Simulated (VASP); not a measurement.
All values below come from PBE GGA, VASP's PBE PAW potentials (set 64) (plane waves; VASP).

Input for VASP

**INCAR**
```
SYSTEM = ZnS
PREC = Accurate
ENCUT = 480
EDIFF = 1E-7
NELM = 100
ALGO = Normal
LREAL = .FALSE.
LASPH = .TRUE.
ISMEAR = 0
SIGMA = 0.05
GGA = PE
LMAXMIX = 4
LWAVE = .FALSE.
LCHARG = .FALSE.
ISIF = 2
IBRION = 2
NSW = 30
EDIFFG = -0.01
```

### KPOINTS
```
Regular mesh
0
G
  8 8 8
0 0 0
```

POSCAR:
```
ZnS
1
    0.0000000000     2.7069222525     2.7069222525
    2.7205248769    -0.0136026244     2.7205248769
    2.7205248769     2.7205248769    -0.0136026244
Zn S
1 1
Direct
  0.0000000000   0.0000000000   0.0000000000
  0.2500000000   0.2500000000   0.2500000000
```

POTCAR, in this order: Zn S (PBE.64 set). Program: vasp_std.

What VASP printed:

**OUTCAR**
```
 ion  position               nearest neighbor table
   1  0.000  0.000  0.000-   2 2.35   2 2.35   2 2.36   2 2.36
   2  0.250  0.250  0.250-   1 2.35   1 2.35   1 2.36   1 2.36
  LATTYP: Found a body centered orthorhombic cell.
 ALAT       =     3.8281661618
 B/A-ratio  =     1.0100502513
 C/A-ratio  =     1.4213201632
 Subroutine PRICEL returns:
 Original cell was already a primitive cell.
 Subroutine GETGRP returns: Found  4 space group operations
The static configuration has the point symmetry C_2v.
The dynamic configuration has the point symmetry C_2v.
 Subroutine INISYM returns: Found  4 space group operations
 Subroutine IBZKPT returns following result:
 Found     95 irreducible k-points:

 Following reciprocal coordinates:
            Coordinates               Weight
  0.000000  0.000000  0.000000      1.000000
  0.125000  0.000000 -0.000000      4.000000
  0.250000  0.000000 -0.000000      4.000000
  0.375000  0.000000 -0.000000      4.000000
  0.500000  0.000000 -0.000000      2.000000
  0.000000  0.125000 -0.000000      4.000000
  0.125000  0.125000 -0.000000      4.000000
  0.250000  0.125000 -0.000000      8.000000
  0.375000  0.125000 -0.000000      8.000000
  0.500000  0.125000 -0.000000      8.000000
 -0.375000  0.125000  0.000000      8.000000
 -0.250000  0.125000  0.000000      8.000000
 -0.125000  0.125000  0.000000      8.000000
  0.000000  0.250000 -0.000000      4.000000
  0.125000  0.250000 -0.000000      8.000000
  0.250000  0.250000 -0.000000      4.000000
  0.375000  0.250000 -0.000000      8.000000
  0.500000  0.250000 -0.000000      8.000000
 -0.375000  0.250000  0.000000      8.000000
 -0.250000  0.250000  0.000000      8.000000
 -0.125000  0.250000  0.000000      8.000000
  0.000000  0.375000 -0.000000      4.000000
...
```

File OSZICAR:
```
       N       E                     dE             d eps       ncg     rms          rms(c)
DAV:   1     0.869451164159E+02    0.86945E+02   -0.88751E+03  2470   0.157E+03
DAV:   2    -0.127842158845E+01   -0.88224E+02   -0.84006E+02  2710   0.276E+02
DAV:   3    -0.720255308314E+01   -0.59241E+01   -0.58969E+01  3045   0.725E+01
DAV:   4    -0.727718650514E+01   -0.74633E-01   -0.74610E-01  2825   0.874E+00
DAV:   5    -0.727836300762E+01   -0.11765E-02   -0.11765E-02  3025   0.108E+00    0.683E+00
DAV:   6    -0.686656325114E+01    0.41180E+00   -0.95808E-01  3706   0.364E+01    0.528E+00
DAV:   7    -0.685111551503E+01    0.15448E-01   -0.33261E-01  2625   0.564E+00    0.268E+00
DAV:   8    -0.685061840631E+01    0.49711E-03   -0.54655E-03  2910   0.704E-01    0.773E-01
DAV:   9    -0.685092016937E+01   -0.30176E-03   -0.11107E-03  2803   0.314E-01    0.122E-01
DAV:  10    -0.685106436715E+01   -0.14420E-03   -0.14022E-04  2795   0.128E-01    0.576E-02
DAV:  11    -0.685108564398E+01   -0.21277E-04   -0.33991E-05  2773   0.784E-02    0.719E-03
DAV:  12    -0.685108683395E+01   -0.11900E-05   -0.26534E-06  2881   0.195E-02    0.550E-03
DAV:  13    -0.685108673689E+01    0.97062E-07   -0.32074E-07  2844   0.128E-02
   1 F= -.68510867E+01 E0= -.68510867E+01  d E =-.685109E+01
       N       E                     dE             d eps       ncg     rms          rms(c)
DAV:   1    -0.685121437920E+01   -0.12755E-03   -0.35979E-02  2655   0.160E+00    0.506E-02
DAV:   2    -0.685126929448E+01   -0.54915E-04   -0.56726E-04  2835   0.215E-01    0.165E-02
DAV:   3    -0.685126814013E+01    0.11544E-05   -0.63568E-06  2930   0.254E-02    0.111E-02
DAV:   4    -0.685126764984E+01    0.49028E-06   -0.39739E-06  2780   0.172E-02    0.258E-03
DAV:   5    -0.685126765200E+01   -0.21523E-08   -0.82598E-07  2545   0.799E-03
   2 F= -.68512677E+01 E0= -.68512677E+01  d E =-.180915E-03
       N       E                     dE             d eps       ncg     rms          rms(c)
DAV:   1    -0.685127697674E+01   -0.93269E-05   -0.30038E-02  2650   0.146E+00    0.474E-02
DAV:   2    -0.685132297165E+01   -0.45995E-04   -0.47608E-04  2820   0.196E-01    0.148E-02
DAV:   3    -0.685132205613E+01    0.91551E-06   -0.53456E-06  2915   0.233E-02    0.995E-03
DAV:   4    -0.685132168433E+01    0.37181E-06   -0.31326E-06  2755   0.154E-02    0.229E-03
DAV:   5    -0.685132168744E+01   -0.31148E-08   -0.66762E-07  2550   0.723E-03
   3 F= -.68513217E+01 E0= -.68513217E+01  d E =-.234951E-03
```

### OUTCAR
```
------------------------ aborting loop because EDIFF is reached ----------------------------------------
  FORCE on cell =-STRESS in cart. coord.  units (eV):
  Direction    XX          YY          ZZ          XY          YZ          ZX
  --------------------------------------------------------------------------------------
  Total        0.0538192      0.0545328      0.0545328      0.0000000      0.1148504      0.0000000
  in kB        2.1412662      2.1696559      2.1696559      0.0000000      4.5694695      0.0000000
  external PRESSURE =       2.1601927 kB  Pullay stress =       0.0000000 kB
  volume of cell :       40.27
      direct lattice vectors                 reciprocal lattice vectors
     0.000000000  2.706922253  2.706922253    -0.183788064  0.184711622  0.184711622
     2.720524877 -0.013602624  2.720524877     0.183788064 -0.182873695  0.182873695
     2.720524877  2.720524877 -0.013602624     0.183788064  0.182873695 -0.182873695
  FREE ENERGIE OF THE ION-ELECTRON SYSTEM (eV)
  ---------------------------------------------------
  free  energy   TOTEN  =        -6.8513216874 eV

  energy  without entropy=       -6.8513216874  energy(sigma->0) =       -6.85132169

 reached required accuracy - stopping structural energy minimisation
```
(Selected blocks of OUTCAR.)

**CONTCAR**
```
ZnS
   1.00000000000000
     0.0000000000000000    2.7069222525000001    2.7069222525000001
     2.7205248768999999   -0.0136026244000000    2.7205248768999999
     2.7205248768999999    2.7205248768999999   -0.0136026244000000
  Zn              S
     1     1
Direct
     0.0008546828453697    0.9991453171546303    0.9991453171546303
     0.2491453171546303    0.2508546828453698    0.2508546828453698
```

The compound is ZnS in the zinc blende structure. This cell was strained or had an atom moved on purpose. Symmetry was kept, so distortions that lower it aren't found.
